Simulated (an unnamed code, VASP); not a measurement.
## Cross-check of Te2Mo between VASP and the unnamed code

Aim: how closely do two programs agree when they are given the same cell, functional and k mesh? The cell is taken from a series of runs on this material, whose earlier steps may have relaxed, scaled, displaced or heated it; both programs get it as it stands.

Main program and level: unnamed code; plane waves, with VASP 6.6.1 beside it; PBEsol.

## Step 1: The starting structure

The cell holds 3 atoms: 1 Mo and 2 Te. Its edges and angles: a = 3.464 Å, b = 3.438 Å, c = 30.424 Å, α = 90.0°, β = 90.0°, γ = 120.2°. Vacuum lies along c.

As a file:

```xyz
3
Lattice="3.4639 0.0000 0.0000 -1.7319 2.9701 0.0000 0.0000 0.0000 30.4240" Properties=species:S:1:pos:R:3
Mo    0.0000    0.0000   10.0000
Te    0.0000    1.9862   11.8569
Te    1.7319    0.9839    8.1431
```

## Step 2: VASP: zone-centre phonons, PBEsol

Second derivatives magnify differences that forces hide, and they need a tight electronic threshold.

Lines of VASP's logs that name or quote its potential files are left out.

File INCAR:

```
SYSTEM = Te2Mo
PREC = Accurate
ENCUT = 500
EDIFF = 1E-08
NELM = 120
ISMEAR = 1
SIGMA = 0.2
LREAL = .FALSE.
ALGO = Normal
GGA = PS
NBANDS = 19
LASPH = .TRUE.
LORBIT = 11
LWAVE = .FALSE.
LCHARG = .FALSE.
ISIF = 2
IBRION = 8
GGA_COMPAT = .FALSE.
NELMDL = -8
KPAR = 2
```

File POSCAR:

```
Te2Mo
1.0
    3.4638988553      0.0000000000      0.0000000000
   -1.7319494276      2.9701231731      0.0000000000
    0.0000000000      0.0000000000     30.4240000000
Mo Te
1 2
Direct
    0.0000000000      0.0000000000      0.3286878780
    0.3343649175      0.6687298350      0.3897207887
    0.6656350825      0.3312701650      0.2676549673
```

File KPOINTS:

```
Automatic mesh
0
Gamma
15 15 1
0 0 0
```

PAW data sets: Mo_sv and Te (PBE family, release 64).

Run with:

```console
mpirun -np 2 vasp_std
```

Numbers of over 12 decimals in the logs are rounded to 6 here.

The log of the run:

```text
[banner, memory and clock lines left out]
running    2 mpi-ranks, on    1 nodes
 distrk:  each k-point on    1 cores,    2 groups
 distr:  one band on    1 cores,    1 groups

 POSCAR found type information on POSCAR MoTe
 POSCAR found :  2 types and       3 ions
|                                                                             |
|               ----> ADVICE to this user running VASP <----                  |
|                                                                             |
|     You enforced a specific xc type in the INCAR file but a different       |
|     [... a line on the potential file left out ...]
|     I HOPE YOU KNOW WHAT YOU ARE DOING!                                     |
|                                                                             |

 LDA part: xc-table for (Slater+PW92), standard interpolation
 POSCAR, INCAR and KPOINTS ok, starting setup
 FFT: planning ... GRIDC
 FFT: planning ... GRID_SOFT
 FFT: planning ... GRID
 WAVECAR not read
 entering main loop
       N       E                     dE             d eps       ncg     rms          rms(c)
DAV:   1     0.127831435745E+03    0.12783E+03   -0.11964E+04  3456   0.964E+02
DAV:   2    -0.951224777632E+01   -0.13734E+03   -0.13533E+03  3454   0.192E+02
DAV:   3    -0.196537515031E+02   -0.10142E+02   -0.99847E+01  3492   0.459E+01
DAV:   4    -0.198555230098E+02   -0.20177E+00   -0.20108E+00  3552   0.659E+00
DAV:   5    -0.198579266909E+02   -0.24037E-02   -0.24020E-02  3393   0.788E-01
DAV:   6    -0.198579856565E+02   -0.58966E-04   -0.58964E-04  3618   0.101E-01
DAV:   7    -0.198579864370E+02   -0.78057E-06   -0.78017E-06  3372   0.119E-02
DAV:   8    -0.198579864598E+02   -0.22731E-07   -0.22577E-07  3667   0.156E-03    0.163E+01
DAV:   9    -0.193861712243E+02    0.47182E+00   -0.42753E+00  2549   0.119E+01    0.612E+00
DAV:  10    -0.194293295611E+02   -0.43158E-01   -0.52642E+00  2602   0.103E+01    0.458E+00
DAV:  11    -0.191095896395E+02    0.31974E+00   -0.17612E+00  2540   0.641E+00    0.149E+00
DAV:  12    -0.191144884052E+02   -0.48988E-02   -0.10581E-01  2934   0.172E+00    0.919E-01
DAV:  13    -0.191067436036E+02    0.77448E-02   -0.47667E-02  2659   0.126E+00    0.185E-01
DAV:  14    -0.191066981117E+02    0.45492E-04   -0.13837E-03  2918   0.220E-01    0.121E-01
[...]
DAV:  24    -0.191074219225E+02   -0.58229E-05   -0.15441E-07  2854   0.128E-03    0.114E-03
DAV:  25    -0.191074246099E+02   -0.26874E-05   -0.42717E-08  2593   0.491E-04    0.982E-04
DAV:  26    -0.191074263305E+02   -0.17206E-05   -0.16257E-08  2277   0.320E-04    0.409E-04
DAV:  27    -0.191074271895E+02   -0.85906E-06   -0.95852E-09  2491   0.391E-04    0.286E-04
DAV:  28    -0.191074273832E+02   -0.19365E-06    0.13133E-09  2171   0.131E-04    0.258E-04
DAV:  29    -0.191074274534E+02   -0.70255E-07    0.22905E-09  1939   0.973E-05    0.440E-05
DAV:  30    -0.191074274710E+02   -0.17547E-07    0.26276E-09  1797   0.540E-05    0.220E-05
DAV:  31    -0.191074274777E+02   -0.66671E-08    0.27231E-09  1718   0.229E-05
   1 F= -.19107427E+02 E0= -.19108660E+02  d E =0.369810E-02
 Linear response reoptimize wavefunctions to high precision
DAV:   1    -0.191074274793E+02   -0.16357E-08    0.27600E-09  1903   0.970E-06
DAV:   2    -0.191074274793E+02    0.18190E-10    0.27691E-09  1538   0.385E-06
DAV:   3    -0.191074274793E+02   -0.23647E-10    0.27716E-09  1489   0.199E-06
 Linear response DOF=           6
 Linear response progress:
  Degree of freedom:   1/  6
       N       E                     dE             d eps       ncg     rms          rms(c)
RMM:   1    -0.780223138898E+00   -0.78022E+00    0.41633E+00  2607   0.212E+01
RMM:   2    -0.578119708296E+00    0.20210E+00   -0.31010E-01  3684   0.380E+00    0.112E-01
RMM:   3    -0.578793915165E+00   -0.67421E-03   -0.53650E-03  4775   0.499E-01    0.578E-02
RMM:   4    -0.578188530775E+00    0.60538E-03   -0.42699E-04  5360   0.132E-01    0.232E-02
RMM:   5    -0.578008545497E+00    0.17999E-03   -0.69900E-05  5471   0.445E-02    0.460E-03
RMM:   6    -0.578050514751E+00   -0.41969E-04   -0.14115E-05  5239   0.159E-02    0.235E-03
RMM:   7    -0.578060779835E+00   -0.10265E-04   -0.39612E-06  5330   0.709E-03    0.117E-03
RMM:   8    -0.578077192847E+00   -0.16413E-04   -0.19888E-06  5040   0.382E-03    0.573E-04
RMM:   9    -0.578079873674E+00   -0.26808E-05   -0.52869E-07  5311   0.178E-03    0.658E-05
RMM:  10    -0.578079964290E+00   -0.90615E-07   -0.30593E-07  5873   0.925E-04    0.878E-05
RMM:  11    -0.578080533563E+00   -0.56927E-06   -0.21724E-07  5587   0.522E-04    0.532E-05
RMM:  12    -0.578081429550E+00   -0.89599E-06   -0.34796E-08  5275   0.346E-04    0.163E-05
RMM:  13    -0.578081769342E+00   -0.33979E-06   -0.10166E-07  5742   0.197E-04    0.386E-06
RMM:  14    -0.578081916039E+00   -0.14670E-06   -0.45196E-08  5856   0.116E-04    0.110E-06
RMM:  15    -0.578081928267E+00   -0.12229E-07   -0.25984E-08  5893   0.703E-05    0.228E-06
RMM:  16    -0.578081926938E+00    0.13291E-08   -0.10272E-08  4750   0.453E-05    0.359E-06
 first order change of Fermi-energy   0.58782E-03
 force on displaced ion       1 direction 1 :  -8.150   0.000   0.000
 Linear response progress:
  Degree of freedom:   2/  6
       N       E                     dE             d eps       ncg     rms          rms(c)
[...]
RMM:  11    -0.576585273131E+00   -0.10052E-05   -0.38724E-07  5354   0.536E-04    0.450E-05
RMM:  12    -0.576585438023E+00   -0.16489E-06   -0.35014E-07  5651   0.314E-04    0.208E-05
RMM:  13    -0.576585598178E+00   -0.16015E-06   -0.30858E-08  5885   0.177E-04    0.178E-05
RMM:  14    -0.576585891774E+00   -0.29360E-06   -0.56461E-08  5364   0.117E-04    0.390E-06
RMM:  15    -0.576585893804E+00   -0.20299E-08   -0.30383E-09  5807   0.679E-05    0.496E-06
 first order change of Fermi-energy   0.24435E-02
 force on displaced ion       1 direction 2 :  -0.000  -8.365  -0.108
 Linear response progress:
  Degree of freedom:   3/  6
       N       E                     dE             d eps       ncg     rms          rms(c)
RMM:   1    -0.919929299645E+00   -0.91993E+00    0.47837E+00  2501   0.218E+01
RMM:   2    -0.726066371514E+00    0.19386E+00   -0.32007E-01  3712   0.369E+00    0.142E-01
RMM:   3    -0.726103343871E+00   -0.36972E-04   -0.53551E-03  4661   0.505E-01    0.798E-02
RMM:   4    -0.725369269632E+00    0.73407E-03   -0.50047E-04  5378   0.143E-01    0.459E-02
RMM:   5    -0.725050724203E+00    0.31855E-03   -0.76302E-05  5043   0.488E-02    0.171E-02
RMM:   6    -0.725037367998E+00    0.13356E-04   -0.22188E-05  5416   0.180E-02    0.444E-03
RMM:   7    -0.725062337877E+00   -0.24970E-04   -0.14945E-06  4890   0.796E-03    0.383E-03
RMM:   8    -0.725065615522E+00   -0.32776E-05   -0.19745E-07  5436   0.294E-03    0.335E-03
RMM:   9    -0.725064946155E+00    0.66937E-06    0.10226E-06  5754   0.127E-03    0.382E-03
 first order change of Fermi-energy   0.30324E-02
 force on displaced ion       1 direction 3 :  -0.000  -0.109 -16.357
 Linear response progress:
  Degree of freedom:   4/  6
       N       E                     dE             d eps       ncg     rms          rms(c)
RMM:   1    -0.395845510105E-01   -0.39585E-01   -0.13211E-02 10630   0.921E-01
RMM:   2    -0.361510853252E-01    0.34335E-02   -0.40005E-03  7312   0.300E-01    0.691E-02
RMM:   3    -0.362101524891E-01   -0.59067E-04   -0.27912E-04  7339   0.743E-02    0.394E-02
RMM:   4    -0.362160496543E-01   -0.58972E-05   -0.20781E-05  7602   0.233E-02    0.243E-02
RMM:   5    -0.362260328291E-01   -0.99832E-05   -0.78569E-06  7172   0.157E-02    0.268E-03
RMM:   6    -0.362199640158E-01    0.60688E-05   -0.33611E-07  7817   0.410E-03    0.873E-04
RMM:   7    -0.362173221225E-01    0.26419E-05    0.52441E-08  7435   0.114E-03    0.638E-04
RMM:   8    -0.362168291022E-01    0.49302E-06   -0.30166E-08  7297   0.507E-04    0.484E-04
RMM:   9    -0.362165719882E-01    0.25711E-06   -0.65694E-09  7561   0.232E-04    0.704E-05
RMM:  10    -0.362165595202E-01    0.12468E-07    0.13218E-09  8337   0.701E-05    0.341E-05
RMM:  11    -0.362165538689E-01    0.56513E-08   -0.99256E-09  7550   0.209E-05    0.514E-06
 first order change of Fermi-energy  -0.27884E-03
 force on displaced ion       2 direction 1 :  -4.996   0.002   0.001
 Linear response progress:
  Degree of freedom:   5/  6
       N       E                     dE             d eps       ncg     rms          rms(c)
RMM:   1    -0.393589035609E-01   -0.39359E-01   -0.14565E-02  6028   0.916E-01
RMM:   2    -0.358630148229E-01    0.34959E-02   -0.40317E-03  4127   0.298E-01    0.690E-02
RMM:   3    -0.359190379174E-01   -0.56023E-04   -0.27623E-04  4125   0.734E-02    0.391E-02
RMM:   4    -0.359247088589E-01   -0.56709E-05   -0.20051E-05  4298   0.232E-02    0.243E-02
RMM:   5    -0.359340792780E-01   -0.93704E-05   -0.45385E-06  4004   0.160E-02    0.454E-03
RMM:   6    -0.359320578083E-01    0.20215E-05   -0.17147E-06  4021   0.603E-03    0.191E-03
RMM:   7    -0.359267161234E-01    0.53417E-05   -0.22502E-07  4336   0.238E-03    0.564E-04
RMM:   8    -0.359252805585E-01    0.14356E-05   -0.51171E-08  4512   0.582E-04    0.414E-04
RMM:   9    -0.359250702667E-01    0.21029E-06    0.15157E-08  4230   0.216E-04    0.902E-05
RMM:  10    -0.359249942162E-01    0.76051E-07    0.29864E-10  4689   0.689E-05    0.259E-05
RMM:  11    -0.359249983590E-01   -0.41428E-08   -0.32324E-09  4322   0.214E-05    0.397E-06
 first order change of Fermi-energy  -0.13151E-01
 force on displaced ion       2 direction 2 :  -0.000  -5.074  -0.058
 Linear response progress:
  Degree of freedom:   6/  6
       N       E                     dE             d eps       ncg     rms          rms(c)
RMM:   1    -0.933084386602E-01   -0.93308E-01    0.20569E-02  5989   0.112E+00
RMM:   2    -0.885274996357E-01    0.47809E-02   -0.63518E-03  4185   0.365E-01    0.192E-01
RMM:   3    -0.884790235295E-01    0.48476E-04   -0.10235E-03  3815   0.174E-01    0.178E-01
RMM:   4    -0.884157854375E-01    0.63238E-04   -0.21197E-04  3806   0.837E-02    0.111E-01
RMM:   5    -0.884657291880E-01   -0.49944E-04   -0.11882E-04  3810   0.618E-02    0.933E-02
RMM:   6    -0.884440544127E-01    0.21675E-04   -0.89931E-05  3796   0.573E-02    0.866E-03
RMM:   7    -0.884456421769E-01   -0.15878E-05   -0.91508E-06  4347   0.151E-02    0.828E-03
RMM:   8    -0.884441583184E-01    0.14839E-05   -0.15534E-06  4120   0.407E-03    0.334E-03
RMM:   9    -0.884450412408E-01   -0.88292E-06   -0.92218E-07  4426   0.125E-03    0.265E-03
RMM:  10    -0.884491141256E-01   -0.40729E-05   -0.10406E-06  3907   0.161E-03    0.197E-03
RMM:  11    -0.884481939002E-01    0.92023E-06   -0.80342E-07  3844   0.541E-04    0.372E-04
RMM:  12    -0.884490626504E-01   -0.86875E-06   -0.10451E-06  4371   0.237E-04    0.755E-05
RMM:  13    -0.884507323034E-01   -0.16697E-05   -0.10576E-06  4224   0.323E-04    0.308E-04
RMM:  14    -0.884512161296E-01   -0.48383E-06   -0.99994E-07  4474   0.224E-04    0.734E-05
[...]
RMM:  19    -0.884514178717E-01   -0.48782E-08   -0.10114E-06  4347   0.187E-05    0.709E-06
RMM:  20    -0.884514243490E-01   -0.64773E-08   -0.10013E-06  4189   0.145E-05    0.296E-06
RMM:  21    -0.884514274146E-01   -0.30655E-08   -0.10025E-06  3722   0.103E-05    0.160E-06
RMM:  22    -0.884514277624E-01   -0.34784E-09   -0.99461E-07  3435   0.879E-06    0.818E-07
RMM:  23    -0.884514276599E-01    0.10250E-09   -0.97766E-07  2827   0.804E-06    0.191E-07
RMM:  24    -0.884514275112E-01    0.14868E-09   -0.99354E-07  2868   0.783E-06    0.217E-07
RMM:  25    -0.884514278414E-01   -0.33018E-09   -0.99611E-07  2066   0.738E-06    0.291E-07
RMM:  26    -0.884514278237E-01    0.17738E-10   -0.10026E-06  1803   0.732E-06    0.538E-08
 first order change of Fermi-energy  -0.18941E+00
 force on displaced ion       2 direction 3 :  -0.000  -0.061 -10.276
 Linear response finished
```

From OUTCAR (step 2):

```text
ion  position               nearest neighbor table
   1  0.000  0.000  0.329-   2 2.72   3 2.72   3 2.72   2 2.72   3 2.72   2 2.72
   2  0.334  0.669  0.390-   1 2.72   1 2.72   1 2.72
   3  0.666  0.331  0.268-   1 2.72   1 2.72   1 2.72

  LATTYP: Found a base centered orthorhombic cell.
 ALAT       =     3.4638988553
 B/A-ratio  =     1.7149017897
 C/A-ratio  =     8.7831663888

 Subroutine GETGRP returns: Found  4 space group operations
 (whereof  2 operations were pure point group operations)

The static configuration has the point symmetry C_1h.
 The point group associated with its full space group is C_2h.

 Found     64 irreducible k-points:

   k-points           NKPTS =     64   k-points in BZ     NKDIM =     64   number of bands    NBANDS=     19

   dimension x,y,z NGX =    28 NGY =   28 NGZ =  224
   dimension x,y,z NGXF=    56 NGYF=   56 NGZF=  448

   ENCUT  =  500.0 eV  36.75 Ry    6.06 a.u.   6.32  6.27 55.47*2*pi/ulx,y,z

   NELECT =      26.0000    total number of electrons

 k-points in reciprocal lattice and weights: Automatic mesh
   0.00000000  0.00000000  0.00000000       0.004
   0.06666667 -0.00000000  0.00000000       0.018
   0.13333333 -0.00000000  0.00000000       0.018
   0.20000000 -0.00000000  0.00000000       0.018
   0.26666667 -0.00000000  0.00000000       0.018
   0.33333333  0.00000000  0.00000000       0.018
   0.40000000  0.00000000  0.00000000       0.018
   0.46666667 -0.00000000  0.00000000       0.018
   0.00000000  0.06666667  0.00000000       0.009
[...]
0.00000000  0.46666667  0.00000000       0.009
   0.06666667  0.46666667  0.00000000       0.009

 average (electrostatic) potential at core
       1 -82.9894       2 -95.7863       3 -95.7863

  Total       -0.5674087      0.0486443      0.0925356      0.0000000      0.0005319      0.0000000
  in kB       -2.9043612      0.2489926      0.4736563      0.0000000      0.0027228      0.0000000
  external PRESSURE =      -0.7272375 kB  Pullay stress =       0.0000000 kB

  energy-cutoff  :      500.00
  volume of cell :      313.01
      direct lattice vectors                 reciprocal lattice vectors
     3.463898855  0.000000000  0.000000000     0.288692032  0.168343187  0.000000000
    -1.731949428  2.970123173  0.000000000     0.000000000  0.336686374  0.000000000
     0.000000000  0.000000000 30.424000000     0.000000000  0.000000000  0.032868788

 POSITION                                       TOTAL-FORCE (eV/Angst)
 -----------------------------------------------------------------------------------
      0.00000      0.00000     10.00000         0.000000      0.000000     -0.000000
      0.00000      1.98621     11.85687        -0.000000     -0.000008      0.027279
      1.73195      0.98391      8.14313         0.000000      0.000008     -0.027279
 -----------------------------------------------------------------------------------
    total drift:                                0.000000     -0.000001      0.000035

 Eigenvectors and eigenvalues of the dynamical matrix
 ----------------------------------------------------

   1 f  =    7.566150 THz    47.539524 2PiTHz  252.379603 cm-1    31.291069 meV
             X         Y         Z           dx          dy          dz
      0.000000  0.000000 10.000000    -0.000000   -0.011429   -0.853128
      0.000000  1.986210 11.856865     0.000000    0.004784    0.368779
      1.731949  0.983913  8.143135     0.000000    0.004784    0.368779

   2 f  =    5.412880 THz    34.010128 2PiTHz  180.554239 cm-1    22.385863 meV
             X         Y         Z           dx          dy          dz
      0.000000  0.000000 10.000000    -0.000000   -0.852686    0.011294
      0.000000  1.986210 11.856865     0.000000    0.369290   -0.004940
      1.731949  0.983913  8.143135     0.000000    0.369290   -0.004940

   3 f  =    5.342829 THz    33.569986 2PiTHz  178.217598 cm-1    22.096156 meV
             X         Y         Z           dx          dy          dz
      0.000000  0.000000 10.000000    -0.852812    0.000000   -0.000000
      0.000000  1.986210 11.856865     0.369264   -0.000000    0.000000
      1.731949  0.983913  8.143135     0.369264   -0.000000    0.000000

   4 f  =    4.877886 THz    30.648659 2PiTHz  162.708751 cm-1    20.173305 meV
             X         Y         Z           dx          dy          dz
      0.000000  0.000000 10.000000     0.000000   -0.000000    0.000000
      0.000000  1.986210 11.856865     0.000000    0.007590    0.707066
      1.731949  0.983913  8.143135    -0.000000   -0.007590   -0.707066

   5 f  =    3.382458 THz    21.252611 2PiTHz  112.826657 cm-1    13.988716 meV
             X         Y         Z           dx          dy          dz
      0.000000  0.000000 10.000000     0.000000    0.000000   -0.000000
      0.000000  1.986210 11.856865     0.000000    0.707066   -0.007590
      1.731949  0.983913  8.143135    -0.000000   -0.707066    0.007590

   6 f  =    3.369539 THz    21.171435 2PiTHz  112.395707 cm-1    13.935285 meV
             X         Y         Z           dx          dy          dz
      0.000000  0.000000 10.000000    -0.000000    0.000000   -0.000000
      0.000000  1.986210 11.856865     0.707107   -0.000000    0.000000
      1.731949  0.983913  8.143135    -0.707107    0.000000   -0.000000

   7 f/i=    0.002507 THz     0.015751 2PiTHz    0.083617 cm-1     0.010367 meV
             X         Y         Z           dx          dy          dz
      0.000000  0.000000 10.000000    -0.000000    0.514633   -0.089263
      0.000000  1.986210 11.856865    -0.000000    0.594127   -0.102983
      1.731949  0.983913  8.143135    -0.000000    0.594127   -0.102983

   8 f/i=    0.003075 THz     0.019319 2PiTHz    0.102562 cm-1     0.012716 meV
             X         Y         Z           dx          dy          dz
      0.000000  0.000000 10.000000     0.522218    0.000000   -0.000000
      0.000000  1.986210 11.856865     0.603029    0.000000   -0.000000
      1.731949  0.983913  8.143135     0.603029    0.000000   -0.000000

   9 f/i=    0.010176 THz     0.063935 2PiTHz    0.339421 cm-1     0.042083 meV
             X         Y         Z           dx          dy          dz
      0.000000  0.000000 10.000000     0.000000   -0.089160   -0.513884
      0.000000  1.986210 11.856865     0.000000   -0.103027   -0.594451
      1.731949  0.983913  8.143135     0.000000   -0.103027   -0.594451

 ELASTIC MODULI CONTR FROM IONIC RELAXATION (kBar)
 Direction    XX          YY          ZZ          XY          YZ          ZX
 --------------------------------------------------------------------------------
 XX        -102.1974    -57.5870   -187.6490     -0.0000     65.9754      0.0000
 YY         -57.5870   -100.8985   -185.8375     -0.0000    -68.6135     -0.0000
 ZZ        -187.6490   -185.8375   -438.2834     -0.0000     -2.6558     -0.0000
 XY          -0.0000     -0.0000     -0.0000    -21.9153     -0.0000     60.9996
 YZ          65.9754    -68.6135     -2.6558     -0.0000   -206.0930     -0.0000
 ZX           0.0000     -0.0000     -0.0000     60.9996     -0.0000   -169.7877
 --------------------------------------------------------------------------------
```

(Continued in part 2 of 2.)

[Lines on the potential files, build, host, timing and source positions are cut from VASP's logs without a mark.]

[Logs are printed without paths, hosts, clocks, repeated set-up lines and the standing remarks that a program may print on its own settings, such as how far it seeks lower states.]

[Hosts, paths, dates, database ids (printed as entryN), source tags and the programs' standing remarks are cut or masked in the printed files.]

[VASP runs that did not converge can be left out without a line of their own.]
